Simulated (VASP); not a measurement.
All values below come from LDA (Ceperley-Alder, Perdew-Zunger), VASP's LDA PAW potentials (set 64) (plane waves; VASP).

The input files of a VASP run:

### POSCAR
```
CeRh3
1
    3.9661267598     0.0000000000    -0.0000000000
    0.0000000000     3.9661267598     0.0000000000
   -0.0000000000     0.0000000000     3.9661267598
Ce Rh
1 3
Direct
  0.0000000000   0.0000000000   0.0000000000
  0.5000000000   0.0000000000   0.5000000000
  0.0000000000   0.5000000000   0.5000000000
  0.5000000000   0.5000000000   0.0000000000
```

### KPOINTS
```
Automatic mesh
0
Gamma
7 7 7
0 0 0
```

INCAR:
```
ALGO  =  Normal
EDIFF  =  1E-8
EDIFFG  =  -0.001
ENCUT  =  400
IBRION  =  1
ISIF  =  2
ISMEAR  =  1
LASPH  =  T
LCHARG  =  F
LMAXMIX  =  6
LREAL  =  F
LWAVE  =  F
NELM  =  100
NSW  =  30
PREC  =  Accurate
SIGMA  =  0.1
SYSTEM  =  CeRh3
```

POTCAR, in this order: Ce Rh_pv (LDA.64 set). Program: vasp_std.

Output

File OSZICAR:
```
       N       E                     dE             d eps       ncg     rms          rms(c)
DAV:   1     0.595161376228E+03    0.59516E+03   -0.27692E+04  1448   0.178E+03
DAV:   2     0.272416761935E+02   -0.56792E+03   -0.55309E+03  1378   0.498E+02
DAV:   3    -0.342773511391E+02   -0.61519E+02   -0.58067E+02  1800   0.139E+02
DAV:   4    -0.379773655685E+02   -0.37000E+01   -0.34804E+01  2140   0.309E+01
DAV:   5    -0.381612344158E+02   -0.18387E+00   -0.18345E+00  2200   0.588E+00    0.122E+03
DAV:   6    -0.386693194486E+02   -0.50809E+00   -0.71848E+01  2002   0.492E+01    0.414E+02
DAV:   7    -0.983665102828E+02   -0.59697E+02   -0.51914E+02  2144   0.655E+01    0.124E+03
DAV:   8    -0.360406171043E+02    0.62326E+02   -0.47244E+02  1980   0.136E+02    0.322E+02
DAV:   9    -0.411495541077E+02   -0.51089E+01   -0.34588E+01  1992   0.291E+01    0.294E+01
DAV:  10    -0.400377879472E+02    0.11118E+01   -0.22293E+00  2076   0.741E+00    0.109E+02
DAV:  11    -0.390563945191E+02    0.98139E+00   -0.31667E-01  1864   0.343E+00    0.763E+01
DAV:  12    -0.374572466343E+02    0.15991E+01   -0.70960E-01  2074   0.554E+00    0.691E+01
DAV:  13    -0.371259434698E+02    0.33130E+00   -0.11545E-01  2380   0.185E+00    0.698E+01
DAV:  14    -0.366552778774E+02    0.47067E+00   -0.11056E-01  1886   0.241E+00    0.670E+01
DAV:  15    -0.354918407329E+02    0.11634E+01   -0.14371E+00  1860   0.832E+00    0.595E+01
DAV:  16    -0.354276529465E+02    0.64188E-01   -0.25986E-01  2264   0.188E+00    0.473E+01
DAV:  17    -0.355290292535E+02   -0.10138E+00   -0.60121E-02  2072   0.168E+00    0.176E+01
DAV:  18    -0.353284445841E+02    0.20058E+00   -0.24795E+00  1834   0.937E+00    0.134E+02
DAV:  19    -0.353481153098E+02   -0.19671E-01   -0.19539E+00  1898   0.923E+00    0.428E+00
DAV:  20    -0.353339781941E+02    0.14137E-01   -0.14337E+00  1834   0.697E+00    0.988E+01
DAV:  21    -0.352917469126E+02    0.42231E-01   -0.12241E+00  1878   0.711E+00    0.294E+00
DAV:  22    -0.352803150577E+02    0.11432E-01   -0.47922E-01  1824   0.422E+00    0.514E+01
DAV:  23    -0.352651590001E+02    0.15156E-01   -0.23449E-01  1848   0.313E+00    0.774E+00
DAV:  24    -0.352714260795E+02   -0.62671E-02   -0.13275E-01  1826   0.224E+00    0.334E+01
DAV:  25    -0.352617888387E+02    0.96372E-02   -0.57035E-02  1890   0.149E+00    0.111E+01
DAV:  26    -0.352652952395E+02   -0.35064E-02   -0.19128E-02  1866   0.847E-01    0.194E+01
DAV:  27    -0.352621472466E+02    0.31480E-02   -0.10870E-02  2042   0.634E-01    0.929E+00
DAV:  28    -0.352622363909E+02   -0.89144E-04   -0.18986E-04  1984   0.691E-02    0.750E+00
DAV:  29    -0.352620725545E+02    0.16384E-03   -0.18014E-04  1932   0.804E-02    0.457E+00
DAV:  30    -0.352619199345E+02    0.15262E-03   -0.55552E-04  1902   0.132E-01    0.876E-01
DAV:  31    -0.352619059117E+02    0.14023E-04   -0.23786E-04  2050   0.875E-02    0.173E+00
DAV:  32    -0.352619197919E+02   -0.13880E-04   -0.68189E-05  1994   0.502E-02    0.249E+00
DAV:  33    -0.352618970197E+02    0.22772E-04   -0.25167E-05  1906   0.304E-02    0.209E+00
DAV:  34    -0.352618799769E+02    0.17043E-04   -0.39247E-05  1992   0.339E-02    0.125E+00
DAV:  35    -0.352618726805E+02    0.72964E-05   -0.28487E-05  2208   0.279E-02    0.648E-01
DAV:  36    -0.352618732770E+02   -0.59649E-06   -0.13903E-06  1820   0.709E-03    0.605E-01
DAV:  37    -0.352618722016E+02    0.10754E-05   -0.43990E-06  1664   0.119E-02    0.371E-01
DAV:  38    -0.352618721702E+02    0.31422E-07   -0.25783E-07  2168   0.249E-03    0.348E-01
DAV:  39    -0.352618723075E+02   -0.13734E-06   -0.48912E-07  1794   0.393E-03    0.268E-01
DAV:  40    -0.352618721948E+02    0.11272E-06   -0.24082E-07  1704   0.283E-03    0.173E-01
DAV:  41    -0.352618721801E+02    0.14654E-07   -0.14427E-08  1158   0.635E-04    0.985E-02
DAV:  42    -0.352618721539E+02    0.26263E-07   -0.38411E-07  1710   0.318E-03    0.347E-02
DAV:  43    -0.352618721505E+02    0.33460E-08   -0.45027E-08  1320   0.125E-03
   1 F= -.35261872E+02 E0= -.35262604E+02  d E =-.352619E+02
```

File OUTCAR:
```
------------------------ aborting loop because EDIFF is reached ----------------------------------------
  FORCE on cell =-STRESS in cart. coord.  units (eV):
  Direction    XX          YY          ZZ          XY          YZ          ZX
  --------------------------------------------------------------------------------------
  Total       -0.0030100     -0.0030100     -0.0030100     -0.0000000     -0.0000000      0.0000000
  in kB       -0.0773002     -0.0773002     -0.0773002     -0.0000000     -0.0000000      0.0000000
  external PRESSURE =      -0.0773002 kB  Pullay stress =       0.0000000 kB
  volume of cell :       62.39
      direct lattice vectors                 reciprocal lattice vectors
     3.966126760  0.000000000  0.000000000     0.252135159  0.000000000  0.000000000
     0.000000000  3.966126760  0.000000000     0.000000000  0.252135159  0.000000000
     0.000000000  0.000000000  3.966126760     0.000000000  0.000000000  0.252135159
  FREE ENERGIE OF THE ION-ELECTRON SYSTEM (eV)
  ---------------------------------------------------
  free  energy   TOTEN  =       -35.2618721505 eV

  energy  without entropy=      -35.2640679746  energy(sigma->0) =      -35.26260409

 reached required accuracy - stopping structural energy minimisation
```
(Selected blocks of OUTCAR.)

The structure comes from a computed database's CeRh3 entry (Pm-3m); how it stands against other phases isn't given here. It was relaxed first, which changed the volume by -5 %. The start is the result of an earlier pass. The run is not spin-polarised, so no magnetic state was tried. The electron count is odd and the run is not spin-polarised, which forces a metal.
